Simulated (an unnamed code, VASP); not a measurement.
## Cross-check of Si26PtC27 (Pt_Si) between VASP and the unnamed code

One calculation is typed for both programs; each brings its own data sets. How far apart do they land? The cell is taken from a series of runs on this material, whose earlier steps may have relaxed, scaled, displaced or heated it; both programs get it as it stands.

Main program and level: unnamed code; plane waves, with VASP 6.6.1 beside it; r2SCAN.

## Step 1: Starting point

The cell holds 54 atoms: 26 Si, 27 C and 1 Pt. Its edges and angles: a = 9.242 Å, b = 9.242 Å, c = 9.242 Å, α = 60.0°, β = 60.0°, γ = 60.0°. It derives from SiC (SiC (F-43m)). Nearest the centre at fractional (0.333, 0.667, 0.667): Pt54 at 0.01 Å, C44 at 2.02 Å, C35 at 2.02 Å, C41 at 2.03 Å, C43 at 2.03 Å, Si16 at 3.10 Å, Si7 at 3.10 Å, Si12 at 3.11 Å. The cell carries charge +1.

As a file:

```
Si C Pt
1.0
     0.00000    6.53489    6.53489
     6.53489    0.00000    6.53489
     6.53489    6.53489    0.00000
Si C Pt
26 27 1
Direct
  0.00008 0.00004 0.99972
  0.00012 0.00013 0.33245
  0.99894 0.00464 0.66438
  0.00015 0.33285 0.99973
  0.00049 0.33317 0.33272
  0.00050 0.33314 0.66594
  0.99894 0.66484 0.00416
  0.00041 0.66629 0.33280
  0.99888 0.66483 0.66436
  0.33282 0.00011 0.99970
  0.33207 0.00452 0.33132
  0.33197 0.00454 0.66432
  0.33208 0.33168 0.00419
  0.33364 0.33312 0.33281
  0.33212 0.33159 0.66439
  0.33196 0.66466 0.00427
  0.33210 0.66477 0.33125
  0.66735 0.00007 0.99971
  0.66734 0.00002 0.33247
  0.66735 0.00006 0.66518
  0.66739 0.33275 0.99972
  0.66746 0.33278 0.33245
  0.67190 0.33161 0.66437
  0.66735 0.66556 0.99967
  0.67182 0.66474 0.33130
  0.67184 0.66459 0.66431
  0.08375 0.08312 0.08273
  0.08348 0.08355 0.41578
  0.08344 0.08353 0.74963
  0.08351 0.41622 0.08311
  0.08378 0.41645 0.41613
  0.08356 0.41623 0.74961
  0.08343 0.74995 0.08320
  0.08350 0.74999 0.41583
  0.06541 0.75621 0.75571
  0.41761 0.08259 0.08223
  0.41726 0.08350 0.41581
  0.41762 0.08243 0.74993
  0.41728 0.41609 0.08322
  0.41734 0.41618 0.41584
  0.42350 0.39812 0.75574
  0.41759 0.75031 0.08209
  0.42336 0.75609 0.39782
  0.42295 0.75564 0.75542
  0.75043 0.08308 0.08278
  0.75041 0.08307 0.41610
  0.74990 0.08256 0.74995
  0.75042 0.41646 0.08272
  0.75085 0.41616 0.41579
  0.75088 0.41607 0.74960
  0.74987 0.75033 0.08221
  0.75079 0.74993 0.41578
  0.74972 0.75027 0.74992
  0.33353 0.66627 0.66606
```

## Step 2: unnamed code: single point, r2SCAN

The unnamed code runs on its PAW soft_1 files.

With cell and atoms fixed, the geometry can't cause a difference; cores, projectors, grids and the points listed under the comparison can.

The input, input.yaml:

```yaml
crystal:
  checkpoint: "../qp1_M1.relax.run"
  host: checkpoint
total_charge: 1
basis:
  ecutwfc: 500
  xc_grid: 2
hamiltonian:
  xc: r2scan
  pseudopotentials: { kind: paw, paw: { folder: soft_1 } }
kpoints:
  mp_grid: { grid: [2, 2, 2], shift: [0.5, 0.5, 0.5] }
magnetization:
  spin_polarized: true
  initial_magnetization: 1
  spin_locking: { lock_magnetization: hard }
scf:
  occupations: { method: fixed }
  max_iter: 100
output:
  forces: true
  eigenvalues: true
  charged_corrections:
    epsilon: 7.06
    static_epsilon: 10.43
    defect_position: [0.333333, 0.666667, 0.666667]
  eigenstates: { localisation: true }
  populations: true
  efg: {}
checkpoint:
  read: "../qp1_M1.relax.run"
  write: "../qp1_M1.point.run"
  compress: false
  write_wavefunctions: false
  write_every: 100000
```

Run with:

```console
dft run input.yaml --threads 4 --pin off --max-ram 7536MiB --backend cpu --events-out ev --progress --plain --runs-dir out
```

Numbers of over 12 decimals in the logs are rounded to 6 here.

What it wrote:

```text
Warning: This run holds its total moment fixed (magnetization.spin_locking.lock_magnetization: hard) and mixes its density by anderson or broyden (scf.mixing.algorithm, typed or taken by auto). Slabs with a fixed moment have converged under broyden above another state at the same moment, at the default mixing steps and at smaller ones, and under scf.lower_state_search: standard, light or off a state that such a mixer [...]
crystal.checkpoint: the structure is that of <dir>, a `relax` run, at its step 5: its result, under r2scan at a charge of 1 e; 54 atoms read, 0 with a starting moment; crystal.structure_sha256 for this input is
Pt: output.efg is read without spin–orbit coupling, which moves field gradients at and beside such atoms by some per cent and up to a factor of two; PAW files take it under magnetization.noncollinear and magnetization.spin_orbit
Engine: dft, aarch64-unknown-linux-gnu
Pseudopotentials: kind: paw
Pseudopotential: Si, paw, valence charge 4, recommended cutoff 500 eV (meta_gga), soft_1/Si.paw
Pseudopotential: C, paw, valence charge 4, recommended cutoff 500 eV (meta_gga), soft_1/C.paw
Pseudopotential: Pt, paw, valence charge 18, recommended cutoff 500 eV (meta_gga), soft_1/Pt.paw
Functional definition: r2SCAN
  parameter k0 = 0.174
  parameter k1 = 0.065
  parameter a1 = 4.9479
  exchange = r2scan_x(k0 = k0, k1 = k1, a1 = a1)
  correlation = r2scan_c
Crystal: 54 atoms, lattice volume = 558.142 Å³
Basis set: ecut = 500 eV, 14163 PW (Γ), exchange–correlation on 144×144×144 points (8 copies of the dense FFT grid, shifted against one another)
Bands: 169, of which v1, the nominal top of the filled ones, is band 115 counted from 1 (114 counted from 0)
Symmetry: 1 space group operations
Space group: P1 (ITA 1), of the structure as read, at distance tolerance 8.2e-5 Å
Magnetic group: BNS 1.1 (UNI 1), of the structure as read, at distance tolerance 8.2e-5 Å
k-points: 4 of 8 (time reversal used)
Non-local potential: Si, projectors of the file, l = 0: 2, l = 1: 2, l = 2: 1
Non-local potential: C, projectors of the file, l = 0: 2, l = 1: 2, l = 2: 1
Non-local potential: Pt, projectors of the file, l = 0: 3, l = 1: 2, l = 2: 2, l = 3: 1
PAW form: soft (Blöchl's): semilocal exchange-correlation on the pseudo side does not see the compensation charge
PAW frozen core: Si, regenerated for the run's functional (the file was generated under x = pbe(κ = 0.804, μ = 0.219515), c = pbe(β = 0.066725))
PAW frozen core: C, regenerated for the run's functional (the file was generated under x = pbe(κ = 0.804, μ = 0.219515), c = pbe(β = 0.066725))
PAW frozen core: Pt, regenerated for the run's functional (the file was generated under x = pbe(κ = 0.804, μ = 0.219515), c = pbe(β = 0.066725))
PAW one-centre angular grid: Si, 302 points (default); XC on 160 Gauss nodes
PAW one-centre angular grid: C, 302 points (default); XC on 219 of its mesh's 2255 points in the sphere
PAW one-centre angular grid: Pt, 590 points (default); XC on 160 Gauss nodes
Initial density: read from a saved state, or passed on in memory by an earlier SCF of this step, an earlier step, the calling program or the single point that the run made first
Stability of the state it starts from, as read at its close in the collinear treatment: not read, because the mixer in use, unlike msr1, does not test its closes by its own steps (another_mixer); its run was given moments
Starting moments: Σ|m| = 1 μB on 54 of 54 sites; this step starts from the density that it was given
Initial wavefunctions: those read from a saved state, or passed on in memory by an earlier step or the calling program
Functional: x = r2scan, c = r2scan; τ floored in thin density (d = 2e-4 eV/Å³)
SCF iter   1: F=—  HF=-35970.880302 eV  |F-HF|=—  |Δ(HF+E_count)|=         —  Δρ=4.73e-7 (↑4.73e-7 ↓4.69e-7)  dr2=3.09e-9  dr2_τ=2.61e-11  dr2_m=6.96e-12  M=1.000 μB ∫|m|=1.047 μB  β_m=1.20  ethr=4.27e-12  ⟨swp⟩=3.0  Hψ=3194  notcnv=0
preconditioner: auto → Resta (q_TF=auto, 2.352 Å⁻¹)  ε∞=4.4  [insulator: Δε(μ)=0.096 eV  Ē_g=12.640 eV  n_scr=112 (ndim 8)  ℏωp=23.4 eV  f_vac=0.000  ε∞_Penn≈4.4]
spin=Collinear: Resta preconditioning applied to the charge; magnetization (m = ρ↑ − ρ↓) channel mixes plain (no charge-response kernel on spin).
[...]
F (periodic)     = -35970.880302  (uncorrected; the corrections below are reported, never added to it)
  E_corr1          = +0.357746  (monopole, q²α_M/2εL)
  F Makov-Payne    = n/a  (the rows are of the electrons' constant alone; dft place-levels tells what screens the charge)
  no potential alignment in this run, which stands beside a crystal: run the host's input off dft write-host-input, and read the two finished runs by dft place-levels (neither reads a slab, a wire or a sheet, whose cell leaves a vacuum)
--- Band table (eV; the first three rows and the last of 8) ---
  k-point 0 ↑: bands = [... 111 lower, 9.1365, 9.5052, 9.5056, 10.8732, 11.2646, 11.2660, 12.7591, 12.8212, ... 50 higher]
  k-point 1 ↑: bands = [... 111 lower, 9.1745, 9.1953, 9.4627, 10.4475, 10.9696, 11.1130, 12.3309, 13.4093, ... 50 higher]
  k-point 2 ↑: bands = [... 111 lower, 9.1744, 9.1946, 9.4623, 10.4454, 10.9699, 11.1135, 12.3309, 13.4095, ... 50 higher]
  k-point 3 ↓: bands = [... 111 lower, 9.1946, 9.2222, 9.4901, 10.7698, 11.2102, 11.4221, 12.3683, 13.4254, ... 50 higher]
--- Löwdin populations: 54 sites ---
  site symbol       q [e]    m [muB]
     0     Si      2.9306     0.0005
     1      C      4.9616     0.0008
     2     Si      2.9309     0.0004
     3      C      4.9657     0.0016
     4     Si      2.9543     0.0093
     5      C      4.9654     0.0016
     6     Si      2.9309     0.0004
     7      C      4.9656     0.0016
     8     Si      2.9347     0.0007
     9      C      4.9651     0.0035
    10     Si      2.9348     0.0008
    11      C      4.9652     0.0012
    12     Si      2.9545     0.0093
    13      C      4.9654     0.0016
    14     Si      2.9348     0.0008
    15      C      4.9652     0.0012
    16     Si      2.9550     0.0030
    17      C      4.8218     0.1149
    18     Si      2.9278    -0.0001
    19      C      4.9450     0.0104
    20     Si      2.9543     0.0093
    21      C      4.9654     0.0016
    22     Si      2.9524     0.0026
    23      C      4.9429     0.0211
[...]
46     Si      2.9543     0.0093
    47      C      4.9653     0.0016
    48     Si      2.9278    -0.0001
    49      C      4.9450     0.0104
    50     Si      2.9543     0.0093
    51      C      4.9654     0.0016
    52     Si      2.9525     0.0026
    53      C      4.9428     0.0211
  spilling = 0.009597 (of n_electrons = 229.000000)
```

Wall time 44 s (4 threads of Arm Neoverse V2, shared host); peak memory 2.8 GiB.

## Step 3: VASP: single point, r2SCAN

The same cell, functional and mesh now go to VASP, with its own data sets.

Lines of VASP's logs that name or quote its potential files are left out.

The input, INCAR:

```
SYSTEM = Si26PtC27
PREC = Accurate
ENCUT = 580
EDIFF = 1E-06
NELM = 200
ISMEAR = 0
SIGMA = 0.01
LREAL = Auto
ALGO = Normal
METAGGA = R2SCAN
LASPH = .TRUE.
NELECT = 221
NBANDS = 152
ISPIN = 2
MAGMOM = 0 0 0 0 -0 -0 0 -0 0 -0 0 0 0 -0 0 0 0 0 0 -0 0 0 0 -0 0 0 0 0 0 0 0 0 0 0 0.05 0 0 0.01 0 0 0.05 0.01 0.05 0.06 0 0 0 0 0 0 0 0 0.01 0.19
LMAXMIX = 4
LORBIT = 11
LWAVE = .FALSE.
LCHARG = .FALSE.
ISIF = 2
ISYM = 0
NUPDOWN = 1
GGA_COMPAT = .FALSE.
LMIXTAU = .TRUE.
KPAR = 4
```

The input, POSCAR:

```
Si26PtC27
1.0
    0.0000000000      6.5348887282      6.5348887282
    6.5348887282      0.0000000000      6.5348887282
    6.5348887282      6.5348887282      0.0000000000
Si C Pt
26 27 1
Direct
    0.0000799655      0.0000412250      0.9997183228
    0.0001169915      0.0001344242      0.3324506038
    0.9989444819      0.0046413626      0.6643768589
    0.0001526670      0.3328467527      0.9997309100
    0.0004916688      0.3331736902      0.3327189553
    0.0004952027      0.3331445864      0.6659425303
    0.9989383242      0.6648388855      0.0041638789
    0.0004149548      0.6662908505      0.3327983714
    0.9988843527      0.6648324118      0.6643588526
    0.3328180898      0.0001081338      0.9997025147
    0.3320711150      0.0045160693      0.3313244728
    0.3319698137      0.0045379322      0.6643218065
    0.3320849742      0.3316760747      0.0041904227
    0.3336383052      0.3331245985      0.3328063949
    0.3321231168      0.3315863839      0.6643924098
    0.3319573166      0.6646552140      0.0042687407
    0.3321044312      0.6647688740      0.3312478919
    0.6673501294      0.0000743859      0.9997094655
    0.6673390974      0.0000166142      0.3324672955
    0.6673463372      0.0000570110      0.6651802798
    0.6673922952      0.3327480320      0.9997156616
    0.6674589061      0.3327752410      0.3324500474
    0.6719046221      0.3316121453      0.6643687140
    0.6673524316      0.6655637542      0.9996741148
    0.6718154521      0.6647385786      0.3312970912
    0.6718448261      0.6645942185      0.6643089312
    0.0837543688      0.0831225577      0.0827280601
    0.0834842354      0.0835538579      0.4157811097
    0.0834388877      0.0835339563      0.7496267464
    0.0835115460      0.4162178762      0.0831112609
    0.0837815594      0.4164513877      0.4161298853
    0.0835631559      0.4162322261      0.7496138019
    0.0834349732      0.7499452982      0.0832037868
    0.0835046146      0.7499877366      0.4158313620
    0.0654064196      0.7562090921      0.7557095083
    0.4176146788      0.0825875155      0.0822282231
    0.4172553026      0.0834999591      0.4158081848
    0.4176204962      0.0824274422      0.7499349284
    0.4172849780      0.4160902821      0.0832247704
    0.4173380668      0.4161786667      0.4158359872
    0.4234979026      0.3981169234      0.7557392649
    0.4175903566      0.7503147179      0.0820925955
    0.4233607069      0.7560876442      0.3978152991
    0.4229497316      0.7556359573      0.7554239963
    0.7504329384      0.0830816607      0.0827782712
    0.7504098281      0.0830726812      0.4161025252
    0.7499013019      0.0825630946      0.7499482868
    0.7504234415      0.4164553849      0.0827237406
    0.7508534681      0.4161594166      0.4157861991
    0.7508779096      0.4160740545      0.7496026328
    0.7498711217      0.7503315220      0.0822095473
    0.7507889594      0.7499326744      0.4157847691
    0.7497232145      0.7502745850      0.7499189687
    0.3335270138      0.6662678876      0.6660649143
```

The input, KPOINTS:

```
Points of the shifted mesh
8
Reciprocal
 0.2500000000  0.2500000000  0.2500000000 1
 0.2500000000  0.2500000000  0.7500000000 1
 0.2500000000  0.7500000000  0.2500000000 1
 0.2500000000  0.7500000000  0.7500000000 1
 0.7500000000  0.2500000000  0.2500000000 1
 0.7500000000  0.2500000000  0.7500000000 1
 0.7500000000  0.7500000000  0.2500000000 1
 0.7500000000  0.7500000000  0.7500000000 1
```

PAW data sets: Si, C and Pt (PBE family, release 64).

Run with:

```console
mpirun -np 8 vasp_std
```

What it wrote:

```text
[banner, memory and clock lines left out]
running    8 mpi-ranks, on    1 nodes
[...]
|                                                                             |
|           W    W    AA    RRRRR   N    N  II  N    N   GGGG   !!!           |
|           W    W   A  A   R    R  NN   N  II  NN   N  G    G  !!!           |
|           W    W  A    A  R    R  N N  N  II  N N  N  G       !!!           |
|           W WW W  AAAAAA  RRRRR   N  N N  II  N  N N  G  GGG   !            |
|           WW  WW  A    A  R   R   N   NN  II  N   NN  G    G                |
|           W    W  A    A  R    R  N    N  II  N    N   GGGG   !!!           |
|                                                                             |
|     For optimal performance we recommend to set                             |
|       NCORE = 2 up to number-of-cores-per-socket                            |
|     NCORE specifies how many cores store one orbital (NPAR=cpu/NCORE).      |
|     This setting can greatly improve the performance of VASP for DFT.       |
[...]
DAV:   5    -0.655302370177E+03   -0.43962E-01   -0.43915E-01  5928   0.151E+00BRMIX: very serious problems
 the old and the new charge density differ
 old charge density:   222.00000 new  221.00000
BRMIX: very serious problems
 the old and the new charge density differ
 old charge density:   222.00000 new  221.00000
BRMIX: very serious problems
 the old and the new charge density differ
 old charge density:   222.00000 new  221.00000
BRMIX: very serious problems
 the old and the new charge density differ
 old charge density:   222.00000 new  221.00000
    0.539E+01
DAV:   6    -0.591115692662E+03    0.64187E+02   -0.20571E+02  5624   0.331E+01    0.419E+01
DAV:   7    -0.564471224647E+03    0.26644E+02   -0.33888E+01  5368   0.224E+01    0.182E+01
DAV:   8    -0.568736960591E+03   -0.42657E+01   -0.69129E+00  5688   0.622E+00    0.897E+00
DAV:   9    -0.568429391828E+03    0.30757E+00   -0.92766E-01  5552   0.384E+00    0.363E+00
[...]
DAV:  17    -0.568666893301E+03   -0.23088E-05   -0.54550E-06  5536   0.832E-03    0.690E-03
DAV:  18    -0.568666896364E+03   -0.30630E-05   -0.27425E-06  3872   0.575E-03    0.220E-03
DAV:  19    -0.568666896924E+03   -0.55980E-06   -0.73617E-07  2832   0.280E-03
   1 F= -.56866690E+03 E0= -.56866690E+03  d E =-.151322E-11  mag=     1.0000
```

Parts of OUTCAR (step 3):

```text
  FREE ENERGIE OF THE ION-ELECTRON SYSTEM (eV)
  ---------------------------------------------------
  free  energy   TOTEN  =      -568.6668969242 eV

  energy  without entropy=     -568.6668969242  energy(sigma->0) =     -568.66689692

 magnetization (x)
# of ion       s       p       d       tot
------------------------------------------
    1        0.000   0.000   0.000   0.000
    2        0.000   0.000   0.000   0.000
    3        0.001   0.001   0.000   0.003
    4        0.000   0.000   0.000   0.000
    5       -0.000  -0.000   0.000  -0.000
    6       -0.000  -0.000   0.000  -0.000
    7        0.001   0.001   0.000   0.003
    8       -0.000  -0.000   0.000  -0.000
    9        0.000   0.000   0.000   0.001
   10       -0.000  -0.000   0.000  -0.000
   11        0.001   0.001   0.000   0.003
   12        0.000   0.001   0.000   0.001
   13        0.001   0.001   0.000   0.003
[...]
--------------------------------------------------
tot          0.057   0.335   0.218   0.610
```

The cell is charged against a uniform background. SCAN-type functionals tend to overstate the moments of itinerant magnets. The PAW data sets were made with PBE, which is usual practice but a small mismatch for other functionals.

## Step 4: Differences

Known differences besides the potentials themselves: VASP starts from the moments at which the unnamed code ended; VASP keeps PBE cores, the unnamed code makes them for the functional; fixed occupations in the unnamed code, narrow Gaussian smearing in VASP; the cutoff is 500 eV in the unnamed code and 580 eV in VASP (PREC = Accurate, projectors in real space); site moments are counted in spheres of each program's own size. Total energies have different zeros and are not compared.

Compared:

```tsv
quantity	unnamed code	VASP	difference
total moment, fixed by the input (μB)	1.00	1.00	0.00
moment on Pt54 (μB)	0.19	0.33	-0.14
moment on C44 (μB)	0.06	0.05	+0.01
moment on C43 (μB)	0.05	0.05	0.00
moment on C35 (μB)	0.05	0.05	+0.01
moment on C41 (μB)	0.05	0.05	+0.01
```

The largest component of a force difference here is 35 meV/Å. The cell carries a charge of +1 e against a uniform background, so its pressure also hangs on how the neutralising background is counted, and in a defect's cell a gap may be the spacing between its levels.

## Step 5: What came out

| Property | Result |
| --- | --- |
| difference in moment on Pt54 (single point, r2SCAN) | -0.14 μB |
| r.m.s. force difference (single point, r2SCAN) | 9.4 meV/Å |

In words: The r.m.s. force difference is 9.4 meV/Å (single point, r2SCAN), within the 12 meV/Å picked in this series as the mark of a large difference. The data sets hold unlike numbers of valence electrons (229 in the unnamed code and 221 in VASP), so part of the differences may come from the potentials. Such differences can come from data sets, numerical settings and the points named under the comparisons, not from the functional's error against experiment.

[Lines on the potential files, build, host, timing and source positions are cut from VASP's logs without a mark.]

[Logs are printed without paths, hosts, clocks, repeated set-up lines and the standing remarks that a program may print on its own settings, such as how far it seeks lower states.]

[Hosts, paths, dates, database ids (printed as entryN), source tags and the programs' standing remarks are cut or masked in the printed files.]

[VASP runs that did not converge can be left out without a line of their own.]
